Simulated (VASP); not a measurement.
Wanted: the native input for a VASP 6.6.1 run.

* Task: single point
* Functional: PBE
* Potentials or basis: VASP PAW PBE potentials, release 64 (Ra_sv, Ge_d)
* Cutoff: 520 eV
* k mesh: 8 × 8 × 8
* Occupations: gaussian, width 0.05 eV
* Spin: no spin polarisation
* Dipole correction: no
* Further INCAR settings: ALGO = Fast; EDIFF = 1e-06; NBANDS = 24

The structure of Ra2Ge lies in POSCAR:

```
Ra2Ge
1.0
    0.0000000000      4.1517629322      4.1517629322
    4.1517629322      0.0000000000      4.1517629322
    4.1517629322      4.1517629322      0.0000000000
Ra Ge
2 1
Direct
    0.2500000000      0.2500000000      0.2500000000
    0.7500000000      0.7500000000      0.7500000000
    0.0000000000      0.0000000000      0.0000000000
```

The cell comes from a database or a generator and needn't be the stable form of this composition.

One way to write it, as run:

INCAR

```
PREC = Accurate
ENCUT = 520
EDIFF = 1E-6
ISMEAR = 0
SIGMA = 0.05
LREAL = False
LASPH = True
NELM = 100
ALGO = Fast
ISIF = 2
LWAVE = False
LCHARG = False
GGA = PE
NBANDS = 24
```

KPOINTS

```
Automatic mesh
0
Gamma
  8 8 8
```

Potentials or basis: VASP PAW PBE potentials, release 64 (Ra_sv, Ge_d).

The run is started by

```bash
$ cat potpaw_PBE.64/Ra_sv/POTCAR potpaw_PBE.64/Ge_d/POTCAR > POTCAR
$ mpirun -np 1 vasp_std > vasp.out
```

Results of the run:

| Property | Result |
| --- | --- |
| Pressure | -0.2 GPa |
| Band gap on the k mesh | none (metal or under the smearing width) |

Caveat: spin-orbit coupling is left out, which moves the levels of the heavy elements.

Wall time 2.1 min on 1 thread of Intel(R) Xeon(R) 6975P-C (Granite Rapids), with other jobs on the host, peak memory 0.4 GiB.
